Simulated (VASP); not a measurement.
All values below come from vdW-DF2, VASP's PBE PAW potentials (set 64) (plane waves; VASP 6.6.1).

Input for VASP

File KPOINTS:
```
k-points along high-symmetry lines
15
Line-mode
Reciprocal
  0.000000   0.000000   0.000000 ! GAMMA
  0.500000  -0.500000   0.500000 ! H

  0.500000  -0.500000   0.500000 ! H
  0.000000  -0.000000   0.500000 ! N

  0.000000  -0.000000   0.500000 ! N
  0.000000   0.000000   0.000000 ! GAMMA

  0.000000   0.000000   0.000000 ! GAMMA
  0.250000   0.250000   0.250000 ! P

  0.250000   0.250000   0.250000 ! P
  0.500000  -0.500000   0.500000 ! H

  0.250000   0.250000   0.250000 ! P
  0.000000  -0.000000   0.500000 ! N
```

**INCAR**
```
SYSTEM = Ba
PREC = Accurate; ENCUT = 520; LREAL = .FALSE.
LASPH = .TRUE.; ICHARG = 11
EDIFF = 1E-7; NELM = 100; ALGO = Normal
LMAXMIX = 4
ISMEAR = 0; SIGMA = 0.05
GGA = ML; LUSE_VDW = .TRUE.; AGGAC = 0.0
ZAB_VDW = -1.8867
LWAVE = .FALSE.; LCHARG = .FALSE.; LORBIT = 11
```

**POSCAR**
```
Ba
1
   -2.5274690241     2.5274690241     2.5274690241
    2.5274690241    -2.5274690241     2.5274690241
    2.5274690241     2.5274690241    -2.5274690241
Ba
1
Direct
  0.0000000000   0.0000000000   0.0000000000
```

POTCAR, in this order: Ba_sv (PBE.64 set). Program: vasp_std. Read from the step before: CHGCAR.

What VASP printed:

**OSZICAR**
```
       N       E                     dE             d eps       ncg     rms          rms(c)
DAV:   1     0.615852500457E+02    0.61585E+02   -0.43669E+03  1620   0.916E+02
DAV:   2     0.251314385295E+01   -0.59072E+02   -0.57833E+02  1986   0.149E+02
DAV:   3     0.630049539824E-01   -0.24501E+01   -0.24272E+01  2071   0.363E+01
DAV:   4     0.590547366653E-02   -0.57099E-01   -0.57057E-01  2454   0.471E+00
DAV:   5     0.524814281084E-02   -0.65733E-03   -0.65668E-03  2254   0.323E-01
DAV:   6     0.524587066229E-02   -0.22721E-05   -0.22722E-05  2494   0.179E-02
DAV:   7     0.524585029575E-02   -0.20367E-07   -0.20202E-07  2254   0.986E-04
   1 F= 0.52458503E-02 E0= 0.56179092E-02  d E =-.744118E-03
```

File OUTCAR:
```
 val. band max:        1.6120241669   @ k =   0.1607   0.1607   0.3393

 cond. band min:       1.6815610162   @ k =   0.3214   0.0357   0.3214



 k-point     1 :       0.0000    0.0000    0.0000
  band No.  band energies     occupation
      1     -27.3471      2.00000
      2     -12.3473      2.00000
      3     -12.3473      2.00000
      4     -12.3473      2.00000
      5      -1.0733      2.00000
      6       3.3181      0.00000
      7       3.3181      0.00000
      8       3.3181      0.00000
      9       4.6331      0.00000

 k-point     2 :       0.0357   -0.0357    0.0357
  band No.  band energies     occupation
      1     -27.3461      2.00000
      2     -12.3552      2.00000
      3     -12.3509      2.00000
      4     -12.3509      2.00000
      5      -1.0260      2.00000
      6       3.3043      0.00000
      7       3.3043      0.00000
      8       3.3412      0.00000
      9       4.5330      0.00000

 k-point     3 :       0.0714   -0.0714    0.0714
  band No.  band energies     occupation
      1     -27.3433      2.00000
      2     -12.3779      2.00000
      3     -12.3613      2.00000
      4     -12.3613      2.00000
      5      -0.8866      2.00000
      6       3.2696      0.00000
      7       3.2696      0.00000
      8       3.4101      0.00000
      9       4.2560      0.00000

 k-point     4 :       0.1071   -0.1071    0.1071
  band No.  band energies     occupation
      1     -27.3388      2.00000
      2     -12.4121      2.00000
      3     -12.3783      2.00000
      4     -12.3783      2.00000
      5      -0.6628      2.00000
      6       3.2312      0.00000
      7       3.2312      0.00000
      8       3.5241      0.00000
      9       3.8849      0.00000

 k-point     5 :       0.1429   -0.1429    0.1429
  band No.  band energies     occupation
      1     -27.3329      2.00000
      2     -12.4536      2.00000
      3     -12.4010      2.00000
      4     -12.4010      2.00000
...
```

The density is held fixed in this step, so its total energy and stress have no physical meaning. Unless said otherwise, spin-orbit coupling is left out, though it shifts the bands of the heavy elements here.

The crystal is Ba in the bcc structure. It was relaxed first. It is a metal: band 6 is filled at some k-points of the path and empty at others, so the "val. band max" and "cond. band min" in OUTCAR don't mark a band gap.
